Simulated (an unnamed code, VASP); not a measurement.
# Cross-check of ZnSe between VASP and the unnamed code

Aim: how closely do two programs agree when they are given the same cell, functional and k mesh? The cell is generated by rule, not measured, and may not be a known phase. The structure shown is the end of the unnamed-code relaxation below.

Calculated with the unnamed code; plane waves, with VASP 6.6.1 beside it; r2SCAN.

## (1) Starting point

The structure is cubic, space group F-43m (No. 216). The conventional cell has a = 5.663 Å, b = 5.663 Å, c = 5.663 Å, α = 90.00°, β = 90.00°, γ = 90.00°. Zn has 4 Se at 2.45 Å nearest. Nearest to Se lie 4 Zn at 2.45 Å. Farther neighbours and most contacts between anions are not listed. That group holds within 0.01 Å; judged at 0.001 Å it is I-4m2 (No. 119).

## (2) the unnamed code: relaxation, r2SCAN

The unnamed code runs on its default PAW (the set named soft_2) files.

This run makes the geometry at which the two programs are then compared.

Input file input.yaml:

```yaml
crystal:
  lattice:
    - [4.002, 0.0, 0.0]
    - [0.0, 4.002, 0.0]
    - [0.0, 0.0, 5.7962221264]
  atoms:
    - { symbol: Zn, position: [0.0, 0.0, 0.0] }
    - { symbol: Se, position: [0.5, 0.0, 0.25] }
    - { symbol: Zn, position: [0.5, 0.5, 0.5] }
    - { symbol: Se, position: [0.0, 0.5, 0.75] }
kpoints:
  mp_grid: { grid: [6, 6, 4] }
scf:
  occupations: { method: fixed }
  max_iter: 120
hamiltonian:
  xc: r2scan
output: {}
relax:
  f_tol: 0.01
  max_steps: 40
  cell: { fix: [a, b, angles] }
```

Started as:

```console
dft run input.yaml --threads 4 --pin off --max-ram 10240MiB --backend cpu --events-out ev --progress --plain --runs-dir out
```

Numbers of over 12 decimals in the logs are rounded to 6 here.

Log:

```text
Engine: dft, aarch64-unknown-linux-gnu
Pseudopotentials: kind: paw
Pseudopotential: Zn, paw, valence charge 12, recommended cutoff 500 eV (meta_gga), Zn.paw
Pseudopotential: Se, paw, valence charge 16, recommended cutoff 500 eV (meta_gga), Se.paw
Functional definition: r2SCAN
  parameter k0 = 0.174
  parameter k1 = 0.065
  parameter a1 = 4.9479
  exchange = r2scan_x(k0 = k0, k1 = k1, a1 = a1)
  correlation = r2scan_c
Crystal: 4 atoms, lattice volume = 92.832 Å³
Basis set: ecut = 500 eV, 2381 PW (Γ), exchange–correlation on 120×120×180 points (64 copies of the dense FFT grid, shifted against one another)
Bands: 34, of which v1, the nominal top of the filled ones, is band 28 counted from 1 (27 counted from 0)
Symmetry: 16 space group operations
Space group: I-4m2 (ITA 119), of the structure as read, at distance tolerance 4.5e-5 Å
k-points: 30 of 144 (time reversal used)
Non-local potential: Zn, projectors of the file, l = 0: 2, l = 1: 2, l = 2: 3, l = 3: 1
Non-local potential: Se, projectors of the file, l = 0: 2, l = 1: 2, l = 2: 3, l = 3: 1
PAW form: soft (Blöchl's): semilocal exchange-correlation on the pseudo side does not see the compensation charge
PAW frozen core: Zn, regenerated for the run's functional (the file was generated under x = pbe(κ = 0.804, μ = 0.219515), c = pbe(β = 0.066725))
PAW frozen core: Se, regenerated for the run's functional (the file was generated under x = pbe(κ = 0.804, μ = 0.219515), c = pbe(β = 0.066725))
PAW one-centre angular grid: Zn, 590 points (default); XC on 261 of its mesh's 2673 points in the sphere
PAW one-centre angular grid: Se, 590 points (default); XC on 160 Gauss nodes
Initial density: superposition of atomic densities (neutral atoms: chi_scale 0, normalization atom), corrected by the library's trained network
Initial wavefunctions: pseudopotential atomic-orbital guess
Functional: x = r2scan, c = r2scan; τ floored in thin density (d = 2e-4 eV/Å³)
SCF iter   1: F=—  HF=-17610.991210 eV  |F-HF|=—  |Δ(HF+E_count)|=         —  Δρ=1.39e-2  dr2=8.35e-2  dr2_τ=1.06e-2  ethr=1.77e-3  ⟨swp⟩=4.9  Hψ=3780  notcnv=0  defer=103
preconditioner: auto → Resta (q_TF=auto, 2.508 Å⁻¹)  ε∞=4.8  [insulator: Δε(μ)=1.742 eV  Ē_g=11.848 eV  n_scr=28 (ndim 8)  ℏωp=23.1 eV  f_vac=0.123  ε∞_Penn≈4.8]
SCF iter   2: F=—  HF=-17610.985010 eV  |F-HF|=—  |Δ(HF+E_count)|=   6.20e-3  Δρ=1.97e-3  dr2=3.77e-3  dr2_τ=3.77e-4  ethr=1.49e-4  ⟨swp⟩=2.1  Hψ=1813  notcnv=0  defer=114
SCF iter   3: F=—  HF=-17610.982820 eV  |F-HF|=—  |Δ(HF+E_count)|=   2.19e-3  Δρ=2.99e-3  dr2=4.23e-3  dr2_τ=1.66e-5  ethr=6.73e-6  ⟨swp⟩=2.1  Hψ=1510  notcnv=0  defer=90
automatic band count: iteration 3 solves 33 bands in place of 34: the levels show a gap, and the empty bands left out lie too high to hold charge; the band table lists the bands solved (type scf.n_extra_bands for more)
SCF iter   4: F=—  HF=-17610.982556 eV  |F-HF|=—  |Δ(HF+E_count)|=   2.64e-4  Δρ=1.01e-3  dr2=6.12e-4  dr2_τ=5.15e-6  ethr=6.73e-6  ⟨swp⟩=3.0  Hψ=1746  notcnv=0  defer=90
SCF iter   5: F=—  HF=-17610.982463 eV  |F-HF|=—  |Δ(HF+E_count)|=   9.25e-5  Δρ=2.04e-4  dr2=4.02e-5  dr2_τ=8.05e-7  ethr=1.09e-6  ⟨swp⟩=2.0  Hψ=1849  notcnv=0  defer=90
SCF iter   6: F=—  HF=-17610.982486 eV  |F-HF|=—  |Δ(HF+E_count)|=   2.23e-5  Δρ=9.16e-5  dr2=7.15e-6  dr2_τ=5.01e-8  ethr=7.17e-8  ⟨swp⟩=2.1  Hψ=1202  notcnv=0  defer=26
SCF iter   7: F=—  HF=-17610.982487 eV  |F-HF|=—  |Δ(HF+E_count)|=   1.06e-6  Δρ=1.16e-5  dr2=1.47e-7  dr2_τ=4.60e-9  ethr=1.28e-8  ⟨swp⟩=2.0  Hψ=1504  notcnv=0  defer=26
SCF iter   8: F=-17610.982487 eV  HF=-17610.982487 eV  |F-HF|=7.48e-9  |Δ(HF+E_count)|=   7.36e-8  Δρ=6.06e-6  dr2=3.05e-8  dr2_τ=2.31e-10  ethr=1.79e-10  ⟨swp⟩=4.0  Hψ=3492  notcnv=0
SCF 1 converged in 8 iterations: F = -17610.982487 eV  dr2 = 3.05e-8
  greatest PAW one-centre occupation: 1.000 electrons in one spin orbital (limit 2), on the Se atom at site 3 (counted from 0), in its partial waves of l = 2
relax step   1: F+E_penalty+E_count = -17610.98248692 eV  Δ(F+E_penalty+E_count) = +0.000e0 eV  max|allowed force component| = 9.649e-17 eV/Å  Δτ_max = 0.0000 Å  P = -1.303 GPa  Ω = 92.832 Å³  fix = [a, b, alpha, beta, gamma]  reactions: a -0.977, b -0.977 GPa  (8 SCF iters, dr2 threshold 1.00e-7 eV, accepted)
[...]
relax step   2: F+E_penalty+E_count = -17610.99447719 eV  Δ(F+E_penalty+E_count) = -1.199e-2 eV  max|allowed force component| = 1.273e-16 eV/Å  Δτ_max = 0.0000 Å  P = -0.229 GPa  Ω = 91.253 Å³  energy of the carried Pulay correction = +2.383e-4 eV  fix = [a, b, alpha, beta, gamma]  reactions: a -0.134, b -0.134 GPa  (7 SCF iters, dr2 threshold 4.00e-7 eV, accepted)
[...]
relax step   3: F+E_penalty+E_count = -17610.99509231 eV  Δ(F+E_penalty+E_count) = -6.151e-4 eV  max|allowed force component| = 4.944e-17 eV/Å  Δτ_max = 0.0000 Å  P = +0.080 GPa  Ω = 90.822 Å³  energy of the carried Pulay correction = +3.041e-4 eV  fix = [a, b, alpha, beta, gamma]  reactions: a +0.115, b +0.115 GPa  (5 SCF iters, dr2 threshold 4.00e-7 eV, accepted)
[...]
relax step   4: F+E_penalty+E_count = -17610.99483643 eV  Δ(F+E_penalty+E_count) = +2.559e-4 eV  max|allowed force component| = 4.185e-17 eV/Å  Δτ_max = 0.0000 Å  P = +0.076 GPa  Ω = 90.822 Å³  fix = [a, b, alpha, beta, gamma]  reactions: a +0.112, b +0.112 GPa  stress off target by 4.30e-3 GPa on what of the cell is left free  SCF on the basis re-selected at this cell (its energy is not comparable with the rows above)  (7 SCF iters)
basis re-selected at this cell: Δ(F+E_penalty+E_count) = +2.559e-4 eV, ΔP = -0.004 GPa vs the last step (what re-selecting the basis moved, of the pressure what is left beyond the Pulay correction that the steps carried, after the strain that the cell walked since its last selection, with what the two solves' SCF thresholds leave and, on support functions, any second-order correction that the steps lacked; it is no m [...]
SCF converged after 7 iterations
Free energy (F): -17610.994836 eV
Harris-Foulkes:  -17610.994836 eV  (|F-HF|=0.00e0)
Internal energy: -17610.994836 eV  (E = F + TS)
E sigma→0 (E₀):  -17610.994836 eV
Fermi energy:    6.500173 eV
--- Per-component energies (eV) ---
  E_band       = -798.049226
  E_kinetic    = 499.183417
  E_local      = -8789.032288  (includes V_loc(G=0)·N_el)
  E_nonlocal   = 45.864254
  E_hartree    = 4078.280741
  E_xc         = -444.493152
  E_vxc        = -318.612217  (∫ρ·V_xc dr)
  E_paw        = -7550.925774  (= ΣΔE_a)
  E_vpaw       = -408.168199  (= ΣTr[D̂ρ^β])
  E_aug_tail   = -0.000475  (compensation charges beyond the density's cutoff)
  E_vtau       = 16.154791  (kinetic-family band-sum trace: ∫τ·v_τ [+ j·A + Jᵃ·Aᵃ] dr)
  E_ewald      = -5445.976781
  E_core_change = -3.894778  (= ΣΔE_core)
  E_smearing   = -0.000000  (= −TS)
  E_closure    = -0.000000  (closes the sum)
  Σ components = -17610.994836   (vs F -17610.994836, Δ=0.00e0)
--- Forces (eV/Å), atoms counted from 1 ---
  atom   1  Zn    -0.00000000    -0.00000000     0.00000000
  atom   2  Se     0.00000000     0.00000000     0.00000000
  atom   3  Zn    -0.00000000    -0.00000000    -0.00000000
  atom   4  Se     0.00000000     0.00000000     0.00000000
  max |Σ_I F_I| component: 9.63e-17 eV/Å
--- Stress (GPa, compression-positive) ---
        0.112093       0.000000       0.000000
        0.000000       0.112093      -0.000000
        0.000000      -0.000000       0.004297
  P = ⅓ Tr σ = 0.0762 GPa (0.762 kbar)
--- Relaxed structure (3 steps of the walk, 3 accepted, 1 SCFs on fresh bases) ---
  F+E_penalty+E_count = -17610.99483643 eV   max|allowed force component| = 4.185e-17 eV/Å   (the final SCF, on the basis selected at the relaxed cell)
  cell:  # Å, volume = 90.8216 Å³
    - [4.002, 0, 0]
    - [0, 4.002, 0]
    - [0, 0, 5.670678]
  atoms:
    - { symbol: Zn, position: [0, 0, 0] }
    - { symbol: Se, position: [0.5, 0, 0.25] }
    - { symbol: Zn, position: [0.5, 0.5, 0.5] }
    - { symbol: Se, position: [0, 0.5, 0.75] }
```

Elapsed: 17 s, on 4 threads of Arm Neoverse V2, shared host; peak memory 0.54 GiB.

The column dr2 measures how far the density is from self-consistency, as an energy; F and HF (Harris–Foulkes) agree once it is small.

## (3) VASP: single point, r2SCAN

The same cell, functional and mesh now go to VASP, with its own data sets.

Lines of VASP's logs that name or quote its potential files are left out.

Input file INCAR:

```
SYSTEM = ZnSe
PREC = Accurate
ENCUT = 550
EDIFF = 1E-06
NELM = 120
ISMEAR = 0
SIGMA = 0.01
LREAL = .FALSE.
ALGO = Normal
METAGGA = R2SCAN
LASPH = .TRUE.
NBANDS = 24
LORBIT = 11
LWAVE = .FALSE.
LCHARG = .FALSE.
ISIF = 2
GGA_COMPAT = .FALSE.
EFERMI = MIDGAP
LMIXTAU = .TRUE.
KPAR = 2
```

Input file POSCAR:

```
ZnSe
1.0
    4.0020000000      0.0000000000      0.0000000000
    0.0000000000      4.0020000000      0.0000000000
    0.0000000000      0.0000000000      5.6706784455
Zn Se
2 2
Direct
    0.0000000000      0.0000000000      0.0000000000
    0.5000000000      0.5000000000      0.5000000000
    0.5000000000      0.0000000000      0.2500000000
    0.0000000000      0.5000000000      0.7500000000
```

Input file KPOINTS:

```
Automatic mesh
0
Gamma
6 6 4
0 0 0
```

PAW data sets: Zn and Se (PBE family, release 64).

Started as:

```console
mpirun -np 2 vasp_std
```

Log:

```text
[banner, memory and clock lines left out]
running    2 mpi-ranks, on    1 nodes
 distrk:  each k-point on    1 cores,    2 groups
 distr:  one band on    1 cores,    1 groups

 POSCAR found type information on POSCAR ZnSe
 POSCAR found :  2 types and       4 ions
|                                                                             |
|               ----> ADVICE to this user running VASP <----                  |
|                                                                             |
|     You enforced a specific xc type in the INCAR file but a different       |
|     [... a line on the potential file left out ...]
|     I HOPE YOU KNOW WHAT YOU ARE DOING!                                     |
|                                                                             |

 LDA part: xc-table for (None), standard interpolation
 POSCAR, INCAR and KPOINTS ok, starting setup
 FFT: planning ... GRIDC
 FFT: planning ... GRID_SOFT
 FFT: planning ... GRID
 WAVECAR not read
 entering main loop
       N       E                     dE             d eps       ncg     rms          rms(c)
DAV:   1     0.194178896887E+03    0.19418E+03   -0.18365E+04  1440   0.183E+03
DAV:   2    -0.347760448956E+02   -0.22895E+03   -0.22168E+03  1552   0.367E+02
DAV:   3    -0.550574497683E+02   -0.20281E+02   -0.20175E+02  1792   0.110E+02
DAV:   4    -0.553721363808E+02   -0.31469E+00   -0.31456E+00  1560   0.143E+01
DAV:   5    -0.553741456864E+02   -0.20093E-02   -0.20090E-02  1816   0.104E+00    0.714E+00
DAV:   6    -0.515956357313E+02    0.37785E+01   -0.32664E+00  1704   0.426E+01    0.648E+00
DAV:   7    -0.494402753075E+02    0.21554E+01   -0.90988E-01  1472   0.116E+01    0.313E+00
DAV:   8    -0.496836105175E+02   -0.24334E+00   -0.70831E-01  1576   0.589E+00    0.832E-01
DAV:   9    -0.498108849265E+02   -0.12727E+00   -0.15124E-01  1456   0.326E+00    0.526E-01
DAV:  10    -0.497348541516E+02    0.76031E-01   -0.62909E-02  1440   0.236E+00    0.247E-01
DAV:  11    -0.498083673617E+02   -0.73513E-01   -0.49812E-02  1440   0.195E+00    0.905E-02
DAV:  12    -0.498146610861E+02   -0.62937E-02   -0.92234E-03  1576   0.720E-01    0.670E-02
DAV:  13    -0.498128662769E+02    0.17948E-02   -0.93778E-04  1824   0.353E-01    0.432E-02
DAV:  14    -0.498153403272E+02   -0.24741E-02   -0.31853E-03  1472   0.502E-01    0.467E-02
DAV:  15    -0.498158343579E+02   -0.49403E-03   -0.21846E-04  1656   0.161E-01    0.128E-02
DAV:  16    -0.498160587296E+02   -0.22437E-03   -0.17796E-04  1504   0.106E-01    0.418E-03
DAV:  17    -0.498160658625E+02   -0.71329E-05   -0.12133E-05  1560   0.413E-02    0.461E-03
DAV:  18    -0.498160667726E+02   -0.91010E-06   -0.13329E-06  1096   0.142E-02
   1 F= -.49816067E+02 E0= -.49816067E+02  d E =0.000000E+00
```

OUTCAR, selected parts (step 3):

```text
ion  position               nearest neighbor table
   1  0.000  0.000  0.000-   3 2.45   4 2.45   4 2.45   3 2.45
   2  0.500  0.500  0.500-   3 2.45   4 2.45   3 2.45   4 2.45
   3  0.500  0.000  0.250-   1 2.45   2 2.45   2 2.45   1 2.45
   4  0.000  0.500  0.750-   1 2.45   2 2.45   1 2.45   2 2.45

  LATTYP: Found a simple tetragonal cell.
 ALAT       =     4.0020000000
 C/A-ratio  =     1.4169611308

 Subroutine GETGRP returns: Found  8 space group operations
 (whereof  8 operations were pure point group operations)

The static configuration has the point symmetry D_2d.

 Found     30 irreducible k-points:

   k-points           NKPTS =     30   k-points in BZ     NKDIM =     30   number of bands    NBANDS=     24

   dimension x,y,z NGX =    32 NGY =   32 NGZ =   48
   dimension x,y,z NGXF=    64 NGYF=   64 NGZF=   96

   ENCUT  =  550.0 eV  40.42 Ry    6.36 a.u.   7.65  7.65 10.84*2*pi/ulx,y,z

   NELECT =      36.0000    total number of electrons

 k-points in reciprocal lattice and weights: Automatic mesh
   0.00000000  0.00000000  0.00000000       0.007
   0.16666667  0.00000000  0.00000000       0.028
   0.33333333  0.00000000  0.00000000       0.028
   0.50000000  0.00000000  0.00000000       0.014
   0.16666667  0.16666667  0.00000000       0.028
   0.33333333  0.16666667  0.00000000       0.056
   0.50000000  0.16666667  0.00000000       0.028
   0.33333333  0.33333333  0.00000000       0.028
   0.50000000  0.33333333  0.00000000       0.028
[...]
0.50000000  0.33333333  0.50000000       0.028
   0.50000000  0.50000000  0.50000000       0.007

 average (electrostatic) potential at core
       1 -42.6447       2 -42.6447       3 -60.4055       4 -60.4055

 E-fermi :   2.2576

 k-point     1 :       0.0000    0.0000    0.0000
  band No.  band energies     occupation
    ...
     14      -0.9151      2.00000
     15      -0.9151      2.00000
     16       1.3130      2.00000
     17       1.3204      2.00000
     18       1.3204      2.00000
     19       3.1948      0.00000
     20       4.6553      0.00000
     21       5.2030      0.00000
     22       7.6316      0.00000
     23       7.6316      0.00000
    ...

 k-point     2 :       0.1667    0.0000    0.0000
  band No.  band energies     occupation
    ...
     14      -1.5110      2.00000
     15      -0.7278      2.00000
     16       0.0003      2.00000
     17       0.8934      2.00000
     18       1.2345      2.00000
     19       4.2992      0.00000
     20       5.0607      0.00000
     21       6.2843      0.00000
     22       7.3759      0.00000
     23       7.8273      0.00000
    ...

 k-point     3 :       0.3333    0.0000    0.0000
  band No.  band energies     occupation
    ...
     14      -1.8969      2.00000
     15      -1.6637      2.00000
     16      -0.2323      2.00000
     17      -0.1499      2.00000
     18       0.9332      2.00000
     19       5.4504      0.00000
     20       5.6033      0.00000
     21       7.5713      0.00000
     22       8.1539      0.00000
     23       8.3607      0.00000
    ...

  Total        0.1265499      0.1265499      0.0460408      0.0000000      0.0000000      0.0000000
  in kB        2.2324581      2.2324581      0.8122018      0.0000000      0.0000000      0.0000000
  external PRESSURE =       1.7590394 kB  Pullay stress =       0.0000000 kB

  energy-cutoff  :      550.00
  volume of cell :       90.82
      direct lattice vectors                 reciprocal lattice vectors
     4.002000000  0.000000000  0.000000000     0.249875062  0.000000000  0.000000000
     0.000000000  4.002000000  0.000000000     0.000000000  0.249875062  0.000000000
     0.000000000  0.000000000  5.670678446     0.000000000  0.000000000  0.176345742

 POSITION                                       TOTAL-FORCE (eV/Angst)
 -----------------------------------------------------------------------------------
      0.00000      0.00000      0.00000         0.000000     -0.000000      0.000000
      2.00100      2.00100      2.83534        -0.000000      0.000000     -0.000000
      2.00100      0.00000      1.41767        -0.000000     -0.000000      0.000000
      0.00000      2.00100      4.25301        -0.000000     -0.000000      0.000000
 -----------------------------------------------------------------------------------
    total drift:                                0.000000      0.000000     -0.000000

  FREE ENERGIE OF THE ION-ELECTRON SYSTEM (eV)
  ---------------------------------------------------
  free  energy   TOTEN  =       -49.8160667726 eV

  energy  without entropy=      -49.8160667726  energy(sigma->0) =      -49.81606677

 total charge
# of ion       s       p       d       tot
------------------------------------------
    1        0.511   0.445   9.804  10.760
    2        0.511   0.445   9.804  10.760
    3        1.430   2.485   0.030   3.945
    4        1.430   2.485   0.030   3.945
--------------------------------------------------
tot          3.884   5.859  19.667  29.410

[... 3 further parts left out ...]
```

The run ends at a pressure of 0.18 GPa.

## (4) Comparison

Known differences besides the potentials themselves: VASP keeps PBE cores, the unnamed code makes them for the functional; fixed occupations in the unnamed code, narrow Gaussian smearing in VASP; the data sets hold 56 valence electrons in the unnamed code (on its default PAW (the set named soft_2) files) and 36 in VASP; the cutoff is 500 eV in the unnamed code and 550 eV in VASP; the unnamed code's pressure holds a Pulay correction, VASP's none. Total energies have different zeros and are not compared.

The two programs side by side:

```
              quantity  unnamed  VASP  difference
        pressure (GPa)    0.08   0.18       -0.10
gap on the k mesh (eV)   1.870  1.874      -0.004
```

A gap on the mesh is an upper bound, since the band edges may lie between its points.

## (5) Summary of results

```json
{
  "difference in gap on the k mesh (single point, r2SCAN)": "-0.0044 eV"
}
```

**Reading.** The difference in gap on the k mesh is -0.0044 eV (single point, r2SCAN), within the 0.08 eV picked in this series as the mark of a large difference. The data sets hold unlike numbers of valence electrons (56 in the unnamed code and 36 in VASP), so part of the differences may come from the potentials. How closely two codes agree says nothing of how well the functional describes the real material.

[Lines on the potential files, build, host, timing and source positions are cut from VASP's logs without a mark.]

[Logs are printed without paths, hosts, clocks, repeated set-up lines and the standing remarks that a program may print on its own settings, such as how far it seeks lower states.]

[Hosts, paths, dates, database ids (printed as entryN), source tags and the programs' standing remarks are cut or masked in the printed files.]

[VASP runs that did not converge can be left out without a line of their own.]
